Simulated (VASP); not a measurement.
Calculation: PBE GGA, VASP's PBE PAW potentials (set 64) (plane waves; VASP).

The input files of a VASP run:

POSCAR:
```
Be2C
1
    0.0000000000     2.1321591145     2.1321591145
    2.1321591145    -0.0000000000     2.1321591145
    2.1321591145     2.1321591145     0.0000000000
Be C
2 1
Direct
  0.2500000000   0.2500000000   0.2500000000
  0.7500000000   0.7500000000   0.7500000000
  0.0000000000   0.0000000000   0.0000000000
```

File KPOINTS:
```
Automatic mesh
0
Gamma
9 9 9
0 0 0
```

**INCAR**
```
ISMEAR=0   # Gaussian
EDIFF=1E-6   # SCF stop (eV)
GGA=PE
ENCUT=620   # plane-wave cut-off (eV)
LREAL=.False.
ISIF=3   # ions, shape and volume
LWAVE=.False.
IBRION=2   # conjugate gradients
EDIFFG=-0.02   # ionic stop
LASPH=.True.   # aspherical one-centre terms
NSW=40   # most ionic steps
ALGO=Normal   # blocked Davidson
SYSTEM=Be2C
PREC=Accurate
LCHARG=.False.
NELM=100
PSTRESS=100
SIGMA=0.05   # width (eV)
```

POTCAR, in this order: Be C (PBE.64 set). Program: vasp_std.

The run wrote:

### OUTCAR
```
 ion  position               nearest neighbor table
   1  0.250  0.250  0.250-   3 1.85   3 1.85   3 1.85   3 1.85   2 2.13   2 2.13   2 2.13   2 2.13
                             2 2.13   2 2.13
   2  0.750  0.750  0.750-   3 1.85   3 1.85   3 1.85   3 1.85   1 2.13   1 2.13   1 2.13   1 2.13
                             1 2.13   1 2.13
   3  0.000  0.000  0.000-   2 1.85   2 1.85   2 1.85   1 1.85   1 1.85   1 1.85   2 1.85   1 1.85
  LATTYP: Found a face centered cubic cell.
 ALAT       =     4.2643182290
 Subroutine PRICEL returns:
 Original cell was already a primitive cell.
 Subroutine GETGRP returns: Found 48 space group operations
The static configuration has the point symmetry O_h .
The dynamic configuration has the point symmetry O_h .
 Subroutine INISYM returns: Found 48 space group operations
 Subroutine IBZKPT returns following result:
 Found     35 irreducible k-points:

 Following reciprocal coordinates:
            Coordinates               Weight
  0.000000  0.000000  0.000000      1.000000
  0.111111  0.000000  0.000000      8.000000
  0.222222  0.000000  0.000000      8.000000
  0.333333  0.000000  0.000000      8.000000
  0.444444  0.000000  0.000000      8.000000
  0.111111  0.111111  0.000000      6.000000
  0.222222  0.111111  0.000000     24.000000
  0.333333  0.111111  0.000000     24.000000
  0.444444  0.111111  0.000000     24.000000
 -0.444444  0.111111  0.000000     24.000000
 -0.333333  0.111111  0.000000     24.000000
 -0.222222  0.111111  0.000000     24.000000
 -0.111111  0.111111  0.000000     12.000000
  0.222222  0.222222  0.000000      6.000000
  0.333333  0.222222  0.000000     24.000000
  0.444444  0.222222  0.000000     24.000000
 -0.444444  0.222222  0.000000     24.000000
 -0.333333  0.222222  0.000000     24.000000
 -0.222222  0.222222  0.000000     12.000000
  0.333333  0.333333  0.000000      6.000000
  0.444444  0.333333  0.000000     24.000000
 -0.444444  0.333333  0.000000     24.000000
 -0.333333  0.333333  0.000000     12.000000
  0.444444  0.444444  0.000000      6.000000
 -0.444444  0.444444  0.000000     12.000000
  0.333333  0.222222  0.111111     24.000000
  0.444444  0.222222  0.111111     48.000000
 -0.444444  0.222222  0.111111     48.000000
  0.444444  0.333333  0.111111     24.000000
 -0.444444  0.333333  0.111111     48.000000
 -0.333333  0.333333  0.111111     48.000000
 -0.222222  0.333333  0.111111     24.000000
 -0.444444  0.444444  0.111111     24.000000
 -0.333333  0.444444  0.111111     24.000000
 -0.333333  0.444444  0.222222     24.000000
   k-points           NKPTS =     35   k-points in BZ     NKDIM =     35   number of bands    NBANDS=      8
   number of dos      NEDOS =    301   number of ions     NIONS =      3
   total plane-waves  NPLWV =  13824
   dimension x,y,z NGX =    24 NGY =   24 NGZ =   24
   dimension x,y,z NGXF=    48 NGYF=   48 NGZF=   48
   ions per type =               2   1
   PREC   = accura    normal or accurate (medium, high low for compatibility)
   ISTART =      0    job   : 0-new  1-cont  2-samecut
   ICHARG =      2    charge: 1-file 2-atom 10-const
   ISPIN  =      1    spin polarized calculation?
   LNONCOLLINEAR =      F non collinear calculations
   LSORBIT =      F    spin-orbit coupling
   INIWAV =      1    electr: 0-lowe 1-rand  2-diag
   ENCUT  =  620.0 eV  45.57 Ry    6.75 a.u.   6.12  6.12  6.12*2*pi/ulx,y,z
   NELM   =    100;   NELMIN=  2; NELMDL= -5     # of ELM steps
   EDIFF  = 0.1E-05   stopping-criterion for ELM
   LREAL  =      F    real-space projection
   NLSPLINE    = F    spline interpolate recip. space projectors
   LMAXMIX     =    2 max onsite mixed and CHGCAR
   VOSKOWN=      0    Vosko Wilk Nusair interpolation
   EDIFFG = -.2E-01   stopping-criterion for IOM
...
```

File OSZICAR:
```
       N       E                     dE             d eps       ncg     rms          rms(c)
DAV:   1     0.812684416142E+01    0.81268E+01   -0.45242E+03   560   0.105E+03
DAV:   2    -0.180634040060E+02   -0.26190E+02   -0.25054E+02   880   0.150E+02
DAV:   3    -0.185832680329E+02   -0.51986E+00   -0.51986E+00   664   0.206E+01
DAV:   4    -0.185883320796E+02   -0.50640E-02   -0.50640E-02   888   0.179E+00
DAV:   5    -0.185883359837E+02   -0.39040E-05   -0.39040E-05   696   0.407E-02    0.549E+00
DAV:   6    -0.175044569338E+02    0.10839E+01   -0.40921E+00   568   0.116E+01    0.223E+00
DAV:   7    -0.174386756347E+02    0.65781E-01   -0.18463E-01   848   0.360E+00    0.129E+00
DAV:   8    -0.174288272558E+02    0.98484E-02   -0.10632E-02   584   0.161E+00    0.140E-01
DAV:   9    -0.174288688994E+02   -0.41644E-04   -0.63732E-05   904   0.794E-02    0.108E-01
DAV:  10    -0.174289063875E+02   -0.37488E-04   -0.11952E-04   632   0.100E-01    0.112E-02
DAV:  11    -0.174289029913E+02    0.33962E-05   -0.30279E-05   608   0.320E-02    0.238E-03
DAV:  12    -0.174289029050E+02    0.86306E-07   -0.83211E-07   400   0.919E-03
   1 F= -.16218923E+02 E0= -.16218923E+02  d E =-.162189E+02
```

OUTCAR:
```
------------------------ aborting loop because EDIFF is reached ----------------------------------------
  FORCE on cell =-STRESS in cart. coord.  units (eV):
  Direction    XX          YY          ZZ          XY          YZ          ZX
  --------------------------------------------------------------------------------------
  Total        1.2140640      1.2140640      1.2140640     -0.0000000      0.0000000     -0.0000000
  in kB      100.3375169    100.3375169    100.3375169     -0.0000000      0.0000000     -0.0000000
  external PRESSURE =       0.3375169 kB  Pullay stress =     100.0000000 kB
  volume of cell :       19.39
      direct lattice vectors                 reciprocal lattice vectors
     0.000000000  2.132159114  2.132159114    -0.234504075  0.234504075  0.234504075
     2.132159114  0.000000000  2.132159114     0.234504075 -0.234504075  0.234504075
     2.132159114  2.132159114  0.000000000     0.234504075  0.234504075 -0.234504075
  FREE ENERGIE OF THE ION-ELECTRON SYSTEM (eV)
  ---------------------------------------------------
  free  energy   TOTEN  =       -17.4289029050 eV

  energy  without entropy=      -17.4289029050  energy(sigma->0) =      -17.42890291
  enthalpy is  TOTEN    =       -16.2189227515 eV   P V=        1.2099801535

 reached required accuracy - stopping structural energy minimisation
```
(Selected blocks of OUTCAR.)

The compound is Be2C in the antifluorite structure. It was relaxed first under an external pressure of 10 GPa.
